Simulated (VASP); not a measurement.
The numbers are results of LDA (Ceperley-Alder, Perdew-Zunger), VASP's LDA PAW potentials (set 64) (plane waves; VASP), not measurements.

VASP ran on this input.

POSCAR:
```
VBr2
1
    3.7096486581    -0.0000000000    -0.0000000000
   -1.8548243291     3.2126498925     0.0000000000
    0.0000000000    -0.0000000000     5.8475218191
V Br
1 2
Direct
  0.0000000000   0.0000000000   0.0000000000
  0.3333330000   0.6666670000   0.2396900548
  0.6666670000   0.3333330000   0.7603099452
```

### KPOINTS
```
Automatic mesh
0
Gamma
6 6 4
0 0 0
```

INCAR:
```
SYSTEM  =  VBr2
PREC  =  Accurate; ENCUT  =  400; LREAL  =  F
LASPH  =  T
EDIFF  =  1E-6; NELM  =  100; ALGO  =  Normal
LMAXMIX  =  4
ISMEAR  =  0; SIGMA  =  0.05
ISPIN  =  2
IBRION  =  2; NSW  =  60; ISIF  =  3
EDIFFG  =  -0.02
LWAVE  =  F; LCHARG  =  F; LORBIT  =  10
```

POTCAR, in this order: V_sv Br (LDA.64 set). Program: vasp_std. The INCAR's line for the spin-polarised start is left out here.

The run wrote:

**OUTCAR**
```
 ion  position               nearest neighbor table
   1  0.000  0.000  0.000-   2 2.56   3 2.56   2 2.56   3 2.56   3 2.56   2 2.56
   2  0.333  0.667  0.240-   1 2.56   1 2.56   1 2.56
   3  0.667  0.333  0.760-   1 2.56   1 2.56   1 2.56
  LATTYP: Found a hexagonal cell.
 ALAT       =     3.7096486581
 C/A-ratio  =     1.5763007115
 Subroutine PRICEL returns:
 Original cell was already a primitive cell.
 Subroutine GETGRP returns: Found 12 space group operations
The static configuration has the point symmetry D_3d.
The dynamic configuration has the point symmetry D_3d.
The overall configuration has the point symmetry D_3d.
 Subroutine INISYM returns: Found 12 space group operations
 Subroutine IBZKPT returns following result:
 Found     24 irreducible k-points:

 Following reciprocal coordinates:
            Coordinates               Weight
  0.000000  0.000000  0.000000      1.000000
  0.166667  0.000000  0.000000      6.000000
  0.333333  0.000000  0.000000      6.000000
  0.500000  0.000000  0.000000      3.000000
  0.166667  0.166667  0.000000      6.000000
  0.333333  0.166667  0.000000     12.000000
...
```

OSZICAR:
```
       N       E                     dE             d eps       ncg     rms          rms(c)
DAV:   1     0.195157378788E+03    0.19516E+03   -0.11624E+04  1904   0.116E+03
DAV:   2    -0.394621239023E+01   -0.19910E+03   -0.19508E+03  2040   0.330E+02
DAV:   3    -0.162159388963E+02   -0.12270E+02   -0.12109E+02  1924   0.786E+01
DAV:   4    -0.164291974983E+02   -0.21326E+00   -0.21181E+00  2176   0.105E+01
DAV:   5    -0.164316815293E+02   -0.24840E-02   -0.24825E-02  2094   0.104E+00    0.129E+01
DAV:   6    -0.162093864752E+02    0.22230E+00   -0.47113E+00  2024   0.189E+01    0.689E+00
DAV:   7    -0.162022063369E+02    0.71801E-02   -0.65213E-01  2002   0.829E+00    0.394E+00
DAV:   8    -0.162069208964E+02   -0.47146E-02   -0.12456E-01  2102   0.263E+00    0.164E+00
DAV:   9    -0.162003898976E+02    0.65310E-02   -0.31154E-02  2044   0.173E+00    0.540E-01
DAV:  10    -0.162006565623E+02   -0.26666E-03   -0.47109E-03  2272   0.509E-01    0.156E-01
DAV:  11    -0.162006873728E+02   -0.30810E-04   -0.41538E-04  1930   0.160E-01    0.527E-02
DAV:  12    -0.162006933589E+02   -0.59861E-05   -0.64371E-05  2036   0.576E-02    0.213E-02
DAV:  13    -0.162006950902E+02   -0.17312E-05   -0.46842E-06  2030   0.173E-02    0.856E-03
DAV:  14    -0.162006959579E+02   -0.86775E-06   -0.61057E-07  1276   0.817E-03
   1 F= -.16200696E+02 E0= -.16200696E+02  d E =-.162007E+02  mag=     2.9999
       N       E                     dE             d eps       ncg     rms          rms(c)
DAV:   1    -0.162008165997E+02   -0.12151E-03   -0.14209E-02  1768   0.730E-01    0.777E-02
DAV:   2    -0.162008556443E+02   -0.39045E-04   -0.60330E-04  1902   0.161E-01    0.414E-02
DAV:   3    -0.162008520287E+02    0.36155E-05   -0.99014E-06  1914   0.288E-02    0.255E-02
DAV:   4    -0.162008503218E+02    0.17070E-05   -0.43694E-06  1862   0.138E-02    0.160E-02
DAV:   5    -0.162008501610E+02    0.16078E-06   -0.87254E-07   984   0.675E-03
   2 F= -.16200850E+02 E0= -.16200850E+02  d E =-.154203E-03  mag=     3.0000
       N       E                     dE             d eps       ncg     rms          rms(c)
DAV:   1    -0.162008483264E+02    0.19954E-05   -0.48224E-02  1752   0.134E+00    0.142E-01
DAV:   2    -0.162009785826E+02   -0.13026E-03   -0.20473E-03  1918   0.297E-01    0.771E-02
DAV:   3    -0.162009661433E+02    0.12439E-04   -0.33173E-05  1912   0.529E-02    0.479E-02
DAV:   4    -0.162009602338E+02    0.59095E-05   -0.15403E-05  1906   0.259E-02    0.295E-02
DAV:   5    -0.162009597710E+02    0.46282E-06   -0.32471E-06  1834   0.122E-02
   3 F= -.16200960E+02 E0= -.16200960E+02  d E =-.263813E-03  mag=     3.0000
       N       E                     dE             d eps       ncg     rms          rms(c)
DAV:   1    -0.162012517513E+02   -0.29152E-03   -0.74940E-03  1840   0.858E-01    0.118E-01
DAV:   2    -0.162010586649E+02    0.19309E-03   -0.13031E-03  1854   0.376E-01    0.603E-02
DAV:   3    -0.162010426137E+02    0.16051E-04   -0.77191E-05  1874   0.788E-02    0.189E-02
DAV:   4    -0.162010375723E+02    0.50414E-05   -0.19395E-05  1848   0.250E-02    0.126E-02
DAV:   5    -0.162010367631E+02    0.80925E-06   -0.23050E-06  1548   0.151E-02
   4 F= -.16201037E+02 E0= -.16201037E+02  d E =-.769921E-04  mag=     3.0000
       N       E                     dE             d eps       ncg     rms          rms(c)
DAV:   1    -0.162031504826E+02   -0.21129E-02   -0.67008E-02  1816   0.257E+00    0.355E-01
DAV:   2    -0.162014172192E+02    0.17333E-02   -0.11585E-02  1826   0.112E+00    0.179E-01
DAV:   3    -0.162012731926E+02    0.14403E-03   -0.69130E-04  1856   0.235E-01    0.567E-02
DAV:   4    -0.162012280262E+02    0.45166E-04   -0.17274E-04  1850   0.750E-02    0.374E-02
DAV:   5    -0.162012208275E+02    0.71987E-05   -0.21054E-05  2090   0.448E-02    0.237E-02
DAV:   6    -0.162012192737E+02    0.15538E-05   -0.24290E-06  1394   0.126E-02    0.949E-03
DAV:   7    -0.162012191404E+02    0.13333E-06   -0.10932E-06  1128   0.104E-02
   5 F= -.16201219E+02 E0= -.16201219E+02  d E =-.259369E-03  mag=     3.0000
       N       E                     dE             d eps       ncg     rms          rms(c)
DAV:   1    -0.162091199269E+02   -0.79007E-02   -0.26893E-01  1836   0.514E+00    0.714E-01
DAV:   2    -0.162021469053E+02    0.69730E-02   -0.46570E-02  1836   0.224E+00    0.362E-01
DAV:   3    -0.162015770540E+02    0.56985E-03   -0.27724E-03  1858   0.472E-01    0.113E-01
DAV:   4    -0.162013979440E+02    0.17911E-03   -0.68195E-04  1850   0.149E-01    0.742E-02
DAV:   5    -0.162013693044E+02    0.28640E-04   -0.82657E-05  2076   0.890E-02    0.470E-02
DAV:   6    -0.162013632958E+02    0.60085E-05   -0.10025E-05  2102   0.249E-02    0.190E-02
DAV:   7    -0.162013627183E+02    0.57755E-06   -0.42343E-06  1684   0.193E-02
   6 F= -.16201363E+02 E0= -.16201363E+02  d E =-.402947E-03  mag=     3.0000
```

### OUTCAR
```
------------------------ aborting loop because EDIFF is reached ----------------------------------------
  FORCE on cell =-STRESS in cart. coord.  units (eV):
  Direction    XX          YY          ZZ          XY          YZ          ZX
  --------------------------------------------------------------------------------------
  Total        0.0138735      0.0138734     -0.0536547     -0.0000000      0.0000000     -0.0000000
  in kB        0.3215926      0.3215926     -1.2437391     -0.0000000      0.0000000     -0.0000000
  external PRESSURE =      -0.2001846 kB  Pullay stress =       0.0000000 kB
  volume of cell :       69.12
      direct lattice vectors                 reciprocal lattice vectors
     3.704290426  0.000000000 -0.000000000     0.269957235  0.155859886 -0.000000000
    -1.852145213  3.208009527  0.000000000    -0.000000000  0.311719772  0.000000000
     0.000000000 -0.000000000  5.816320193     0.000000000 -0.000000000  0.171930012
 POSITION                                       TOTAL-FORCE (eV/Angst)
 -----------------------------------------------------------------------------------
      0.00000      0.00000     -0.00000        -0.000000      0.000000      0.000000
     -0.00000      2.13867      1.40873        -0.000000      0.000000     -0.007063
      1.85215      1.06934      4.40759         0.000000     -0.000000      0.007063
 -----------------------------------------------------------------------------------
    total drift:                               -0.000000     -0.000000      0.000000
  FREE ENERGIE OF THE ION-ELECTRON SYSTEM (eV)
  ---------------------------------------------------
  free  energy   TOTEN  =       -16.2013627183 eV

  energy  without entropy=      -16.2013627183  energy(sigma->0) =      -16.20136272

 total charge

# of ion       s       p       d       tot
------------------------------------------
    1        2.179   6.126   3.172  11.477
    2        1.609   3.259   0.035   4.904
    3        1.609   3.259   0.035   4.904
--------------------------------------------------
tot          5.398  12.645   3.242  21.285

 magnetization (x)

# of ion       s       p       d       tot
------------------------------------------
    1        0.027   0.016   2.550   2.594
    2       -0.001  -0.022   0.019  -0.004
    3       -0.001  -0.022   0.019  -0.004
--------------------------------------------------
tot          0.026  -0.028   2.588   2.586

 reached required accuracy - stopping structural energy minimisation
```
(Selected blocks of OUTCAR.)

CONTCAR:
```
VBr2
   1.00000000000000
     3.7042904255854396    0.0000000000000835   -0.0000000000000000
    -1.8521452128425755    3.2080095273896876    0.0000000000000000
     0.0000000000000000   -0.0000000000000000    5.8163201928807062
  V               Br
     1     2
Direct
     0.0000000000000000    0.0000000000000000    0.0000000000000000
     0.3333330000000032    0.6666669999999968    0.2422023938896891
     0.6666669999999968    0.3333330000000032    0.7577976061103110
```

The run has a spin-polarised start and is ferromagnetic: a cell with one V can't hold antiferromagnetic order, which VBr2 takes at low temperature.

The structure comes from a computed database's VBr2 entry (P-3m1); how it stands against other phases isn't given here. This run relaxes it. Symmetry was kept, so distortions that lower it aren't found. The start is the result of an earlier pass.
